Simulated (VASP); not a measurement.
All values below come from PBE GGA, VASP's PBE PAW potentials (set 64) (plane waves; VASP).

VASP input:

**INCAR**
```
SYSTEM = Pr
PREC = Accurate; ENCUT = 300; LREAL = .FALSE.
LASPH = .TRUE.
EDIFF = 1E-6; NELM = 100; ALGO = Normal
LMAXMIX = 6
ISMEAR = -1; SIGMA = 0.05
GGA = PE
ISPIN = 2
ISIF = 2
LWAVE = .FALSE.; LCHARG = .FALSE.; LORBIT = 11
```

File KPOINTS:
```
kpoints
0
Gamma
 7 7 2
0 0 0
```

File POSCAR:
```
Pr
12.2701540
  0.3119886678   0.0000000000   0.0000000000
 -0.1559943746   0.2701901704   0.0000000000
  0.0000000000   0.0000000000   1.0000000000
Pr
4
Direct
  0.0000000000   0.0000000000   0.0000000000
  0.0000000000   0.0000000000   0.5000000000
  0.3333330000   0.6666670000   0.2500000000
  0.6666670000   0.3333330000   0.7500000000
```

POTCAR, in this order: Pr (PBE.64 set). Program: vasp_std. The INCAR's line for the spin-polarised start is left out here.

Output of the run:

**OSZICAR**
```
...
DAV:  12    -0.304829810685E+02    0.46400E+00   -0.10005E+00  4400   0.459E+00    0.608E+01
DAV:  13    -0.292423672254E+02    0.12406E+01   -0.35220E-01  4232   0.332E+00    0.575E+01
DAV:  14    -0.214827480999E+02    0.77596E+01   -0.13552E+01  3384   0.188E+01    0.199E+01
DAV:  15    -0.208770744529E+02    0.60567E+00   -0.17905E+01  4224   0.193E+01    0.172E+01
DAV:  16    -0.208670578972E+02    0.10017E-01   -0.41124E+00  4303   0.110E+01    0.163E+01
DAV:  17    -0.207917062634E+02    0.75352E-01   -0.35067E+00  4188   0.974E+00    0.750E+00
DAV:  18    -0.210766853282E+02   -0.28498E+00   -0.15416E+00  4264   0.461E+00    0.143E+01
DAV:  19    -0.209284269744E+02    0.14826E+00   -0.66147E-01  4070   0.392E+00    0.103E+01
DAV:  20    -0.210006730953E+02   -0.72246E-01   -0.10200E+00  3912   0.337E+00    0.647E+00
DAV:  21    -0.210205967089E+02   -0.19924E-01   -0.45118E-01  4381   0.192E+00    0.638E+00
DAV:  22    -0.210577506734E+02   -0.37154E-01   -0.28548E-01  4344   0.131E+00    0.663E+00
DAV:  23    -0.209461860615E+02    0.11156E+00   -0.18398E-01  4151   0.158E+00    0.707E+00
DAV:  24    -0.211631470882E+02   -0.21696E+00   -0.37455E-01  3784   0.221E+00    0.864E+00
DAV:  25    -0.213937831216E+02   -0.23064E+00   -0.68165E-01  4226   0.308E+00    0.145E+01
DAV:  26    -0.213857582860E+02    0.80248E-02   -0.33847E-01  4421   0.182E+00    0.148E+01
DAV:  27    -0.213597123964E+02    0.26046E-01   -0.22026E-01  4461   0.111E+00    0.158E+01
DAV:  28    -0.214599640126E+02   -0.10025E+00   -0.30016E-01  3984   0.188E+00    0.197E+01
DAV:  29    -0.214119359530E+02    0.48028E-01   -0.20624E-01  4288   0.138E+00    0.219E+01
DAV:  30    -0.213847513730E+02    0.27185E-01   -0.15917E-01  4264   0.129E+00    0.206E+01
DAV:  31    -0.213419126784E+02    0.42839E-01   -0.81458E-01  4008   0.394E+00    0.107E+01
DAV:  32    -0.214714777259E+02   -0.12957E+00   -0.37345E-01  4359   0.236E+00    0.684E+00
DAV:  33    -0.215051687911E+02   -0.33691E-01   -0.24042E-01  4464   0.179E+00    0.483E+00
DAV:  34    -0.214954677856E+02    0.97010E-02   -0.14118E-01  4338   0.119E+00    0.467E+00
DAV:  35    -0.214642666754E+02    0.31201E-01   -0.94003E-02  4312   0.101E+00    0.449E+00
DAV:  36    -0.215431337899E+02   -0.78867E-01   -0.18798E-01  3976   0.175E+00    0.587E+00
DAV:  37    -0.215538278907E+02   -0.10694E-01   -0.60348E-01  3888   0.354E+00    0.133E+01
DAV:  38    -0.214875399796E+02    0.66288E-01   -0.27334E-01  4373   0.194E+00    0.150E+01
DAV:  39    -0.214678829651E+02    0.19657E-01   -0.17586E-01  4448   0.110E+00    0.167E+01
DAV:  40    -0.214594101552E+02    0.84728E-02   -0.11754E-01  4373   0.939E-01    0.175E+01
DAV:  41    -0.214627715586E+02   -0.33614E-02   -0.75256E-02  4432   0.647E-01    0.182E+01
DAV:  42    -0.214567796534E+02    0.59919E-02   -0.48584E-02  4421   0.397E-01    0.186E+01
DAV:  43    -0.214314789595E+02    0.25301E-01   -0.34296E-02  4341   0.513E-01    0.187E+01
DAV:  44    -0.214129034055E+02    0.18576E-01   -0.31437E-02  4416   0.926E-01    0.181E+01
DAV:  45    -0.213780598569E+02    0.34844E-01   -0.18127E-01  4264   0.273E+00    0.133E+01
DAV:  46    -0.214671829254E+02   -0.89123E-01   -0.95984E-02  4181   0.160E+00    0.106E+01
DAV:  47    -0.215606809994E+02   -0.93498E-01   -0.32732E-02  4392   0.988E-01    0.117E+01
DAV:  48    -0.215402734390E+02    0.20408E-01   -0.32044E-02  4232   0.663E-01    0.102E+01
DAV:  49    -0.215402411637E+02    0.32275E-04   -0.19061E-02  4432   0.488E-01    0.940E+00
DAV:  50    -0.215502649704E+02   -0.10024E-01   -0.12925E-02  4480   0.269E-01    0.911E+00
DAV:  51    -0.215476285422E+02    0.26364E-02   -0.15478E-02  4000   0.519E-01    0.833E+00
DAV:  52    -0.215545460937E+02   -0.69176E-02   -0.11560E-02  4456   0.300E-01    0.792E+00
DAV:  53    -0.215518983462E+02    0.26477E-02   -0.13825E-02  4256   0.392E-01    0.698E+00
DAV:  54    -0.215599660157E+02   -0.80677E-02   -0.75520E-03  4332   0.290E-01    0.712E+00
DAV:  55    -0.215613729015E+02   -0.14069E-02   -0.33655E-02  4000   0.735E-01    0.482E+00
DAV:  56    -0.215703578979E+02   -0.89850E-02   -0.22802E-02  4061   0.992E-01    0.661E+00
DAV:  57    -0.215753945577E+02   -0.50367E-02   -0.67488E-03  4290   0.438E-01    0.628E+00
DAV:  58    -0.215853291347E+02   -0.99346E-02   -0.21159E-02  3949   0.751E-01    0.474E+00
DAV:  59    -0.216161880848E+02   -0.30859E-01   -0.34728E-02  3984   0.922E-01    0.335E+00
DAV:  60    -0.216197297943E+02   -0.35417E-02   -0.13993E-02  4442   0.451E-01    0.277E+00
DAV:  61    -0.216110864747E+02    0.86433E-02   -0.14363E-02  4480   0.449E-01    0.176E+00
DAV:  62    -0.216118428316E+02   -0.75636E-03   -0.61470E-03  4314   0.359E-01    0.197E+00
DAV:  63    -0.216151553193E+02   -0.33125E-02   -0.33156E-03  4376   0.137E-01    0.186E+00
DAV:  64    -0.216165820327E+02   -0.14267E-02   -0.20375E-03  3581   0.783E-02    0.183E+00
DAV:  65    -0.216142882372E+02    0.22938E-02   -0.14910E-03  4208   0.792E-02    0.175E+00
DAV:  66    -0.216240588678E+02   -0.97706E-02   -0.36656E-03  3885   0.317E-01    0.234E+00
DAV:  67    -0.216246863301E+02   -0.62746E-03   -0.23525E-03  4280   0.193E-01    0.250E+00
DAV:  68    -0.216187677306E+02    0.59186E-02   -0.10185E-03  4114   0.112E-01    0.244E+00
DAV:  69    -0.216318092586E+02   -0.13042E-01   -0.41473E-03  4152   0.264E-01    0.290E+00
DAV:  70    -0.216246114325E+02    0.71978E-02   -0.11744E-03  4263   0.140E-01    0.299E+00
DAV:  71    -0.216053718251E+02    0.19240E-01   -0.61928E-03  3992   0.463E-01    0.352E+00
DAV:  72    -0.216151640077E+02   -0.97922E-02   -0.16017E-03  4261   0.220E-01    0.355E+00
DAV:  73    -0.216144375945E+02    0.72641E-03   -0.36472E-03  3944   0.298E-01    0.329E+00
DAV:  74    -0.216052711488E+02    0.91664E-02   -0.47525E-03  3992   0.358E-01    0.282E+00
DAV:  75    -0.216029382394E+02    0.23329E-02   -0.33337E-03  4184   0.277E-01    0.229E+00
DAV:  76    -0.215860869050E+02    0.16851E-01   -0.26333E-02  3816   0.888E-01    0.127E+00
DAV:  77    -0.215901392031E+02   -0.40523E-02   -0.12820E-02  4300   0.565E-01    0.131E+00
DAV:  78    -0.216091353851E+02   -0.18996E-01   -0.44914E-03  4210   0.274E-01    0.130E+00
DAV:  79    -0.216150875873E+02   -0.59522E-02   -0.17788E-03  4271   0.158E-01    0.121E+00
DAV:  80    -0.216192224068E+02   -0.41348E-02   -0.88114E-04  4351   0.107E-01    0.117E+00
DAV:  81    -0.216343281794E+02   -0.15106E-01   -0.74793E-03  4077   0.427E-01    0.103E+00
DAV:  82    -0.216504153040E+02   -0.16087E-01   -0.24224E-02  4080   0.639E-01    0.104E+00
DAV:  83    -0.216638435255E+02   -0.13428E-01   -0.25614E-02  4032   0.652E-01    0.145E+00
DAV:  84    -0.216632602444E+02    0.58328E-03   -0.10826E-02  4141   0.373E-01    0.169E+00
DAV:  85    -0.216532743042E+02    0.99859E-02   -0.44621E-03  4040   0.233E-01    0.163E+00
DAV:  86    -0.215788530139E+02    0.74421E-01   -0.40994E-02  3973   0.113E+00    0.138E+00
DAV:  87    -0.216211620813E+02   -0.42309E-01   -0.59061E-03  4068   0.514E-01    0.134E+00
DAV:  88    -0.216188175042E+02    0.23446E-02   -0.27817E-03  4392   0.182E-01    0.122E+00
DAV:  89    -0.216222534503E+02   -0.34359E-02   -0.13034E-03  4048   0.128E-01    0.106E+00
DAV:  90    -0.216250484853E+02   -0.27950E-02   -0.76143E-04  3880   0.946E-02    0.113E+00
DAV:  91    -0.216420724717E+02   -0.17024E-01   -0.12179E-02  3773   0.539E-01    0.255E+00
DAV:  92    -0.216562166458E+02   -0.14144E-01   -0.18068E-02  4194   0.637E-01    0.269E+00
DAV:  93    -0.216552721674E+02    0.94448E-03   -0.60555E-03  4120   0.314E-01    0.272E+00
DAV:  94    -0.216568808078E+02   -0.16086E-02   -0.83274E-03  3952   0.312E-01    0.230E+00
DAV:  95    -0.216666217448E+02   -0.97409E-02   -0.10709E-02  3960   0.345E-01    0.239E+00
DAV:  96    -0.216510193657E+02    0.15602E-01   -0.55036E-03  4250   0.389E-01    0.189E+00
DAV:  97    -0.216720982720E+02   -0.21079E-01   -0.17583E-02  3960   0.492E-01    0.162E+00
DAV:  98    -0.216826154147E+02   -0.10517E-01   -0.14331E-02  3928   0.459E-01    0.148E+00
DAV:  99    -0.216848992313E+02   -0.22838E-02   -0.81808E-03  4416   0.263E-01    0.138E+00
DAV: 100    -0.216983013565E+02   -0.13402E-01   -0.25911E-02  3792   0.567E-01
   1 F= -.21698301E+02 E0= -.21590337E+02  d E =-.215929E+00  mag=    11.2636
```

**OUTCAR**
```
------------------------ aborting loop EDIFF was not reached (unconverged)  ----------------------------
  FORCE on cell =-STRESS in cart. coord.  units (eV):
  Direction    XX          YY          ZZ          XY          YZ          ZX
  --------------------------------------------------------------------------------------
  Total       -2.3829570     -2.3829580     -2.1836542      0.0000004      0.0000000      0.0000000
  in kB      -24.5170594    -24.5170700    -22.4665320      0.0000037      0.0000000      0.0000000
  external PRESSURE =     -23.8335538 kB  Pullay stress =       0.0000000 kB
  volume of cell :      155.73
      direct lattice vectors                 reciprocal lattice vectors
     3.828149000  0.000000000  0.000000000     0.261222852  0.150817091  0.000000000
    -1.914075000  3.315275000  0.000000000     0.000000000  0.301634103  0.000000000
     0.000000000  0.000000000 12.270154000     0.000000000  0.000000000  0.081498570
 POSITION                                       TOTAL-FORCE (eV/Angst)
 -----------------------------------------------------------------------------------
      0.00000      0.00000      0.00000         0.000000      0.000000     -0.000000
      0.00000      0.00000      6.13508         0.000000      0.000000     -0.000000
     -0.00000      2.21018      3.06754        -0.000000      0.000000      0.000000
      1.91408      1.10509      9.20262        -0.000000     -0.000000     -0.000000
 -----------------------------------------------------------------------------------
    total drift:                               -0.000000     -0.000000      0.000000
  FREE ENERGIE OF THE ION-ELECTRON SYSTEM (eV)
  ---------------------------------------------------
  free  energy   TOTEN  =       -21.6983013565 eV

  energy  without entropy=      -21.4823722785  energy(sigma->0) =      -21.59033682

 total charge

# of ion       s       p       d       f       tot
--------------------------------------------------
    1        1.982   5.313   0.505   2.249  10.049
    2        1.982   5.313   0.505   2.249  10.049
    3        1.984   5.312   0.504   2.166   9.965
    4        1.984   5.312   0.504   2.166   9.965
--------------------------------------------------
tot          7.933  21.249   2.018   8.828  40.028

 magnetization (x)

# of ion       s       p       d       f       tot
--------------------------------------------------
    1       -0.012  -0.032   0.128   2.218   2.302
    2       -0.012  -0.032   0.128   2.218   2.302
    3       -0.014  -0.029   0.124   2.136   2.217
    4       -0.014  -0.029   0.124   2.136   2.217
--------------------------------------------------
tot         -0.052  -0.122   0.505   8.707   9.037
```
(Selected blocks of OUTCAR.)

File stdout:
```
...
 -----------------------------------------------------------------------------
|                                                                             |
|           W    W    AA    RRRRR   N    N  II  N    N   GGGG   !!!           |
|           W    W   A  A   R    R  NN   N  II  NN   N  G    G  !!!           |
|           W    W  A    A  R    R  N N  N  II  N N  N  G       !!!           |
|           W WW W  AAAAAA  RRRRR   N  N N  II  N  N N  G  GGG   !            |
|           WW  WW  A    A  R   R   N   NN  II  N   NN  G    G                |
|           W    W  A    A  R    R  N    N  II  N    N   GGGG   !!!           |
|                                                                             |
|     The electronic self-consistency was not achieved in the given           |
|     number of steps (NELM). The forces and other quantities evaluated       |
|     might not be reliable so examine the results carefully. If you find     |
|     spurious results, we suggest increasing NELM, if you were close to      |
|     convergence or switching to a different ALGO or adjusting the           |
|     density mixing parameters otherwise.                                    |
|                                                                             |
 -----------------------------------------------------------------------------

 -----------------------------------------------------------------------------
|                                                                             |
|           W    W    AA    RRRRR   N    N  II  N    N   GGGG   !!!           |
|           W    W   A  A   R    R  NN   N  II  NN   N  G    G  !!!           |
|           W    W  A    A  R    R  N N  N  II  N N  N  G       !!!           |
|           W WW W  AAAAAA  RRRRR   N  N N  II  N  N N  G  GGG   !            |
|           WW  WW  A    A  R   R   N   NN  II  N   NN  G    G                |
|           W    W  A    A  R    R  N    N  II  N    N   GGGG   !!!           |
|                                                                             |
|     Your highest band is occupied at some k-points! Unless you are          |
|     performing a calculation for an insulator or semiconductor, without     |
|     unoccupied bands, you have included TOO FEW BANDS!! Please increase     |
|     the parameter NBANDS in file INCAR to ensure that the highest band      |
|     is unoccupied at all k-points. It is always recommended to include      |
|     a few unoccupied bands to accelerate the convergence of                 |
|     molecular-dynamics runs (even for insulators or semiconductors),        |
|     since the presence of unoccupied bands improves wavefunction            |
|     prediction and helps to suppress 'band-crossings'.                      |
|                                                                             |
 -----------------------------------------------------------------------------

   1 F= -.21698301E+02 E0= -.21590337E+02  d E =-.215929E+00  mag=    11.2636
```

Convergence was not reached.

At this cut-off the stress carries a Pulay error, which pulls relaxed volumes low. The run has a spin-polarised start.

The structure comes from a computed database's Pr entry; how it stands against other phases isn't given here. The cell was not relaxed at this level. VASP warned that the highest band is occupied, so more bands are needed.
